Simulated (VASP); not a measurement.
These are LDA (Ceperley-Alder, Perdew-Zunger), VASP's LDA PAW potentials (set 64) (plane waves; VASP) values and carry that method's errors.

Input for VASP

**POSCAR**
```
Mg3Sb2
4.572520
  1.0000000000   0.0000000000   0.0000000000
 -0.5000000000   0.8660252990   0.0000000000
  0.0000000000   0.0000000000   1.5844107844
Mg Sb
3 2
Cart
  0.0000000000   0.0000000000   0.0000000000
 -0.0000005000   0.5773504880   0.5808766818
  0.5000005000   0.2886748110   1.0035341026
 -0.0000005000   0.5773504880   1.2229591522
  0.5000005000   0.2886748110   0.3614516323
```

File KPOINTS:
```
Automatic mesh
0
Gamma
6 6 3
0 0 0
```

**INCAR**
```
PREC = Accurate
ENCUT = 300   ! plane-wave cut-off (eV)
LMAXMIX = 4   ! l cut-off of mixed one-centre charges
EDIFF = 1E-6   ! SCF stop (eV)
ISMEAR = 0   ! Gaussian
SYSTEM = Mg3Sb2
ISIF = 2   ! forces and stress, cell fixed
LCHARG = .FALSE.
LWAVE = .FALSE.
SIGMA = 0.05
NELM = 100
ALGO = Normal   ! blocked Davidson
LASPH = .TRUE.   ! aspherical one-centre terms
LREAL = .FALSE.
```

POTCAR, in this order: Mg Sb (LDA.64 set). Program: vasp_std.

Question: Estimate the energy per atom (σ→0), pressure.

Answer: 
| Property | Result |
|---|---|
| energy per atom (σ→0) | -3.403 eV/atom |
| pressure | -21.7 kbar |

OSZICAR:
```
...
DAV:   6    -0.171500841907E+02    0.60076E+00   -0.83947E-01   448   0.414E+00    0.271E+00
DAV:   7    -0.170204140411E+02    0.12967E+00   -0.49117E-01   488   0.324E+00    0.103E+00
DAV:   8    -0.170148255332E+02    0.55885E-02   -0.25360E-02   472   0.978E-01    0.596E-02
DAV:   9    -0.170147242419E+02    0.10129E-03   -0.76400E-04   496   0.188E-01    0.314E-02
DAV:  10    -0.170147289892E+02   -0.47473E-05   -0.41743E-05   484   0.428E-02    0.126E-02
DAV:  11    -0.170147305284E+02   -0.15392E-05   -0.88314E-06   476   0.166E-02    0.501E-03
DAV:  12    -0.170147300438E+02    0.48460E-06   -0.18348E-06   292   0.760E-03
   1 F= -.17014730E+02 E0= -.17014701E+02  d E =-.581507E-04
```

The structure comes from a computed database's Mg3Sb2 entry; how it stands against other phases isn't given here. The cell was not relaxed at this level.
